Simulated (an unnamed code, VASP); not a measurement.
# Al3GaAs4 (alloy, x = 0.25, one random ordering in a cell of 16 atoms (invented)): VASP beside the unnamed code

Wanted: the spread between two codes on one cell, functional and k mesh. The cell is generated by rule, not measured, and may not be a known phase. The cell is taken from a series of runs on this material, whose earlier steps may have relaxed, scaled, displaced or heated it; both programs get it as it stands.

Calculated with the unnamed code; plane waves, with VASP 6.6.1 beside it; r2SCAN, spin-orbit coupling.

## Step 1: Starting point

The structure is orthorhombic, space group Amm2 (No. 38). The conventional cell has a = 4.015 Å, b = 8.026 Å, c = 11.339 Å, α = 90.00°, β = 90.00°, γ = 90.00°. Nearest to Ga lie 4 As at 2.46 Å. Nearest to Al lie 4 As at 2.45 to 2.46 Å. Nearest to Al lie 4 As at 2.46 Å. As has 3 Al at 2.46 Å and 1 Ga at 2.46 Å nearest. As has 2 Al at 2.46 Å and 2 Ga at 2.46 Å nearest. Nearest to As lie 4 Al at 2.45 to 2.46 Å. Farther neighbours are not listed.

Structure file:

```
Ga Al As
1.0
     4.01539    0.00000    0.00000
     0.00000    4.01293    5.66958
     0.00000   -4.01293    5.66958
Ga Al As
1 3 4
Cartesian
  0.0000 0.0000 0.0010
  2.0077 2.0012 2.8345
  0.0000 0.0000 5.6671
  2.0077 -2.0012 2.8345
  0.0000 -2.0032 7.0897
  2.0077 0.0000 9.9167
  0.0000 2.0032 7.0897
  2.0077 0.0000 4.2538
```

## Step 2: VASP: single point, r2SCAN, spin-orbit coupling

A single point takes one fixed geometry, so differences don't come from the geometry; what else differs is listed under the comparison.

Lines of VASP's logs that name or quote its potential files are left out.

INCAR

```
SYSTEM = Al3GaAs4
PREC = Accurate
ENCUT = 440
EDIFF = 1E-06
NELM = 200
ISMEAR = 0
SIGMA = 0.01
LREAL = .FALSE.
ALGO = Normal
METAGGA = R2SCAN
LASPH = .TRUE.
LNONCOLLINEAR = .TRUE.
MAGMOM = 0 0 0 0 0 0 0 0 0 0 0 0 0 0 0 0 0 0 0 0 0 0 0 0
NBANDS = 58
GGA_COMPAT = .FALSE.
LSORBIT = .TRUE.
LORBIT = 11
LWAVE = .FALSE.
LCHARG = .FALSE.
ISIF = 2
EFERMI = MIDGAP
LMIXTAU = .TRUE.
KPAR = 2
```

POSCAR

```
Al3GaAs4
1.0
    4.0153934060      0.0000000000      0.0000000000
    0.0000000000      4.0129266222      5.6695777727
    0.0000000000     -4.0129266222      5.6695777727
Ga Al As
1 3 4
Direct
    0.0000000000      0.0000891984      0.0000891984
    0.5000000000      0.4993206923      0.0006367365
    0.0000000000      0.4997803522      0.4997803522
    0.5000000000      0.0006367365      0.4993206923
    0.0000000000      0.3756424783      0.8748324530
    0.5000000000      0.8745541146      0.8745541146
    0.0000000000      0.8748324530      0.3756424783
    0.5000000000      0.3751439746      0.3751439746
```

KPOINTS

```
Automatic mesh
0
Gamma
6 4 4
0 0 0
```

Potentials, in the order of the species: Ga_d, Al and As (PBE family, release 64).

Launch:

```bash
$ mpirun -np 2 vasp_ncl
```

Numbers of over 12 decimals in the logs are rounded to 6 here.

The program printed:

```text
[banner, memory and clock lines left out]
running    2 mpi-ranks, on    1 nodes
 distrk:  each k-point on    1 cores,    2 groups
 distr:  one band on    1 cores,    1 groups

 POSCAR found type information on POSCAR GaAlAs
 POSCAR found :  3 types and       8 ions
|                                                                             |
|               ----> ADVICE to this user running VASP <----                  |
|                                                                             |
|     You enforced a specific xc type in the INCAR file but a different       |
|     [... a line on the potential file left out ...]
|     I HOPE YOU KNOW WHAT YOU ARE DOING!                                     |
|                                                                             |

 LDA part: xc-table for (None), standard interpolation
 POSCAR, INCAR and KPOINTS ok, starting setup
 FFT: planning ... GRIDC
 FFT: planning ... GRID_SOFT
 FFT: planning ... GRID
 WAVECAR not read
 entering main loop
       N       E                     dE             d eps       ncg     rms          rms(c)
DAV:   1     0.186301676119E+03    0.18630E+03   -0.15468E+04  4864   0.130E+03
DAV:   2    -0.613003825154E+02   -0.24760E+03   -0.23135E+03  5304   0.289E+02
DAV:   3    -0.988058454392E+02   -0.37505E+02   -0.36257E+02  5406   0.115E+02
DAV:   4    -0.100903584514E+03   -0.20977E+01   -0.20758E+01  5920   0.275E+01
DAV:   5    -0.100968612114E+03   -0.65028E-01   -0.64840E-01  5944   0.479E+00    0.830E+00
DAV:   6    -0.963039879597E+02    0.46646E+01   -0.23943E+00  6190   0.132E+01    0.464E+00
DAV:   7    -0.939751211421E+02    0.23289E+01   -0.94329E-01  5322   0.588E+00    0.202E+00
DAV:   8    -0.954545584089E+02   -0.14794E+01   -0.13159E+00  5282   0.592E+00    0.736E-01
DAV:   9    -0.949110851802E+02    0.54347E+00   -0.18261E-01  5190   0.326E+00    0.561E-01
DAV:  10    -0.950562806269E+02   -0.14520E+00   -0.51755E-02  5266   0.151E+00    0.372E-01
DAV:  11    -0.951529511641E+02   -0.96671E-01   -0.10202E-01  4950   0.210E+00    0.144E-01
DAV:  12    -0.951579011816E+02   -0.49500E-02   -0.11342E-02  5590   0.797E-01    0.150E-01
DAV:  13    -0.951587104791E+02   -0.80930E-03   -0.35949E-04  5796   0.128E-01    0.135E-01
DAV:  14    -0.951607346267E+02   -0.20241E-02   -0.11866E-03  5220   0.205E-01    0.457E-02
DAV:  15    -0.951608293354E+02   -0.94709E-04   -0.24772E-04  5966   0.131E-01    0.658E-02
DAV:  16    -0.951608452126E+02   -0.15877E-04   -0.77755E-05  5162   0.577E-02    0.261E-02
DAV:  17    -0.951608547191E+02   -0.95066E-05   -0.79047E-06  5718   0.218E-02    0.158E-02
DAV:  18    -0.951608491772E+02    0.55420E-05   -0.68561E-06  4816   0.140E-02    0.383E-03
DAV:  19    -0.951608514944E+02   -0.23172E-05   -0.78460E-06  5324   0.191E-02    0.447E-03
DAV:  20    -0.951608530507E+02   -0.15564E-05   -0.98570E-07  3848   0.850E-03    0.281E-03
DAV:  21    -0.951608537784E+02   -0.72764E-06   -0.37738E-07  2844   0.424E-03
   1 F= -.95160854E+02 E0= -.95160854E+02  d E =0.000000E+00  mag=    -0.0000     0.0000     0.0000
```

Hardware: 2 MPI ranks of Intel Xeon Platinum 8259CL at 2.50GHz (Skylake/Cascade Lake), shared host.

OUTCAR, selected parts (step 2):

```text
ion  position               nearest neighbor table
   1  0.000  0.000  0.000-   5 2.46   7 2.46   6 2.46   6 2.46
   2  0.500  0.499  0.001-   8 2.45   5 2.46   5 2.46   6 2.46
   3  0.000  0.500  0.500-   8 2.46   8 2.46   5 2.46   7 2.46
   4  0.500  0.001  0.499-   8 2.45   7 2.46   7 2.46   6 2.46
   5  0.000  0.376  0.875-   2 2.46   2 2.46   3 2.46   1 2.46
   6  0.500  0.875  0.875-   2 2.46   4 2.46   1 2.46   1 2.46
   7  0.000  0.875  0.376-   4 2.46   4 2.46   3 2.46   1 2.46
   8  0.500  0.375  0.375-   2 2.45   4 2.45   3 2.46   3 2.46

  LATTYP: Found a base centered orthorhombic cell.
 ALAT       =     8.0258532444
 B/A-ratio  =     1.4128286676
 C/A-ratio  =     0.5003073547

 Subroutine GETGRP returns: Found  4 space group operations
 (whereof  4 operations were pure point group operations)

The static configuration has the point symmetry C_2v.

 Found     40 irreducible k-points:

   k-points           NKPTS =     40   k-points in BZ     NKDIM =     40   number of bands    NBANDS=     58

   dimension x,y,z NGX =    28 NGY =   48 NGZ =   48
   dimension x,y,z NGXF=    56 NGYF=   96 NGZF=   96

   ENCUT  =  440.0 eV  32.34 Ry    5.69 a.u.   6.87 11.88 11.88*2*pi/ulx,y,z

   NELECT =      42.0000    total number of electrons

 k-points in reciprocal lattice and weights: Automatic mesh
   0.00000000  0.00000000  0.00000000       0.010
   0.16666667  0.00000000  0.00000000       0.021
   0.33333333  0.00000000  0.00000000       0.021
   0.50000000  0.00000000  0.00000000       0.010
   0.00000000  0.25000000  0.00000000       0.021
   0.00000000 -0.25000000 -0.00000000       0.021
   0.16666667  0.25000000  0.00000000       0.042
  -0.16666667 -0.25000000 -0.00000000       0.042
   0.33333333  0.25000000  0.00000000       0.042
[...]
0.33333333  0.50000000  0.50000000       0.021
   0.50000000  0.50000000  0.50000000       0.010

 average (electrostatic) potential at core
       1 -71.0135       2 -79.3817       3 -79.4035       4 -79.3817       5 -54.3377
       6 -54.4270       7 -54.3377       8 -54.2521

 E-fermi :   4.4291

 k-point     1 :       0.0000    0.0000    0.0000
  band No.  band energies     occupation
    ...
     38       3.3953      1.00000
     39       3.6934      1.00000
     40       3.6934      1.00000
     41       3.6980      1.00000
     42       3.6980      1.00000
     43       5.1603      0.00000
     44       5.1603      0.00000
     45       5.4109      0.00000
     46       5.4109      0.00000
     47       6.1284      0.00000
    ...

 k-point     2 :       0.1667    0.0000    0.0000
  band No.  band energies     occupation
    ...
     38       2.3564      1.00000
     39       3.0106      1.00000
     40       3.0589      1.00000
     41       3.5343      1.00000
     42       3.5398      1.00000
     43       5.7779      0.00000
     44       5.7846      0.00000
     45       6.5190      0.00000
     46       6.5271      0.00000
     47       7.0925      0.00000
    ...

 k-point     3 :       0.3333    0.0000    0.0000
  band No.  band energies     occupation
    ...
     38       1.8337      1.00000
     39       1.9177      1.00000
     40       1.9201      1.00000
     41       3.2005      1.00000
     42       3.2034      1.00000
     43       6.4320      0.00000
     44       6.4352      0.00000
     45       7.3366      0.00000
     46       7.3805      0.00000
     47       7.8540      0.00000
    ...

  Total       -0.0200511     -0.0064385     -0.0063110      0.0000000      0.0000000      0.0000000
  in kB       -0.1758245     -0.0564583     -0.0553400      0.0000000      0.0000000      0.0000000
  external PRESSURE =      -0.0958743 kB  Pullay stress =       0.0000000 kB

  energy-cutoff  :      440.00
  volume of cell :      182.71
      direct lattice vectors                 reciprocal lattice vectors
     4.015393406  0.000000000  0.000000000     0.249041600  0.000000000  0.000000000
     0.000000000  4.012926622  5.669577773     0.000000000  0.124597344  0.088189989
     0.000000000 -4.012926622  5.669577773     0.000000000 -0.124597344  0.088189989

 POSITION                                       TOTAL-FORCE (eV/Angst)
 -----------------------------------------------------------------------------------
      0.00000      0.00000      0.00101         0.000000      0.000000      0.005167
      2.00770      2.00118      2.83455         0.000000      0.004123     -0.002646
      0.00000      0.00000      5.66709         0.000000      0.000000     -0.000087
      2.00770     -2.00118      2.83455         0.000000     -0.004123     -0.002646
      0.00000     -2.00321      7.08966         0.000000      0.012106      0.008790
      2.00770      0.00000      9.91671         0.000000      0.000000     -0.016272
      0.00000      2.00321      7.08966         0.000000     -0.012106      0.008790
      2.00770      0.00000      4.25382         0.000000      0.000000     -0.001096
 -----------------------------------------------------------------------------------
    total drift:                               -0.000000      0.000000     -0.006850

  FREE ENERGIE OF THE ION-ELECTRON SYSTEM (eV)
  ---------------------------------------------------
  free  energy   TOTEN  =       -95.1608537784 eV

  energy  without entropy=      -95.1608537784  energy(sigma->0) =      -95.16085378

 Spin-Orbit-Coupling matrix elements
 Ion:    1  E_soc:     -0.0112875
 Ion:    2  E_soc:     -0.0001709
 Ion:    3  E_soc:     -0.0001711
 Ion:    4  E_soc:     -0.0001709
 Ion:    5  E_soc:     -0.0218505
 Ion:    6  E_soc:     -0.0221721
 Ion:    7  E_soc:     -0.0218505
 Ion:    8  E_soc:     -0.0215244

 total charge
# of ion       s       p       d       tot
------------------------------------------
    1        0.842   0.773   9.998  11.613
    2        0.400   0.378   0.000   0.778
    3        0.399   0.377   0.000   0.776
    4        0.400   0.378   0.000   0.778
    5        1.192   1.708   0.027   2.926
    6        1.196   1.682   0.028   2.906
    7        1.192   1.708   0.027   2.926
    8        1.188   1.735   0.025   2.948
--------------------------------------------------
tot          6.807   8.739  10.104  25.650

 magnetization (x)
# of ion       s       p       d       tot
------------------------------------------
    1        0.000   0.000   0.000   0.000
    2       -0.000  -0.000   0.000  -0.000
    3        0.000   0.000   0.000   0.000
    4        0.000   0.000   0.000   0.000
    5        0.000   0.000   0.000   0.000
    6        0.000   0.000   0.000   0.000
    7       -0.000  -0.000  -0.000  -0.000
    8        0.000   0.000   0.000   0.000
--------------------------------------------------
tot          0.000   0.000   0.000   0.000

 magnetization (y)
# of ion       s       p       d       tot
------------------------------------------
    1        0.000   0.000   0.000   0.000
    2        0.000   0.000   0.000   0.000
    3        0.000   0.000   0.000   0.000
    4        0.000   0.000   0.000   0.000
    5        0.000   0.000   0.000   0.000
    6        0.000   0.000   0.000   0.000
    7        0.000   0.000   0.000   0.000
    8        0.000   0.000   0.000   0.000
--------------------------------------------------
tot          0.000   0.000   0.000   0.000

 magnetization (z)
# of ion       s       p       d       tot
------------------------------------------
    1        0.000   0.000   0.000   0.000
    2        0.000   0.000   0.000   0.000
    3        0.000   0.000   0.000   0.000
    4        0.000   0.000   0.000   0.000
    5        0.000   0.000   0.000   0.000
    6        0.000   0.000   0.000   0.000
    7        0.000   0.000   0.000   0.000
    8        0.000   0.000   0.000   0.000
--------------------------------------------------
tot          0.000   0.000   0.000   0.000

[... 3 further parts left out ...]
```

The run ends at a pressure of -0.01 GPa, with forces up to 0.016 eV/Å.

(Part 1 of 2 ends here.)

[Lines on the potential files, build, host, timing and source positions are cut from VASP's logs without a mark.]

[Logs are printed without paths, hosts, clocks, repeated set-up lines and the standing remarks that a program may print on its own settings, such as how far it seeks lower states.]

[Hosts, paths, dates, database ids (printed as entryN), source tags and the programs' standing remarks are cut or masked in the printed files.]

[VASP runs that did not converge can be left out without a line of their own.]
